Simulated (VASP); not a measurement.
HfS₂ (1T layered) relaxed at rising pressure, in one space group throughout; other phases were not tried. The pressures are those reached. Level of theory: LDA (Ceperley-Alder, Perdew-Zunger), VASP's LDA PAW potentials (set 64) (plane waves; VASP 6.6.1).

```tsv
P (GPa)	V (Å³/atom)	k-mesh
-0.05	20.784	7×7×4
5.03	18.866	7×7×4
9.94	17.787	10×10×6
20.03	16.313	11×11×6
29.99	15.217	11×11×6
```

A change of mesh leaves a small step in the series.

### Question
Fit an equation of state and predict the volume at 44.98 GPa.

### Answer
Least squares on the third-order Birch-Murnaghan form, P = (3B0/2)(y⁷ − y⁵)[1 + (3/4)(B′ − 4)(y² − 1)] with y = (V0/V)^(1/3), gives V0 = 20.680 Å³/atom, B0 = 46 GPa and B′ = 4.9, and so 14.133 Å³/atom. The run gave 13.997 Å³/atom, -1.0 % from the fit.

Pressures at which the relaxation failed are left out.

The compound is HfS2 in the 1T layered structure.
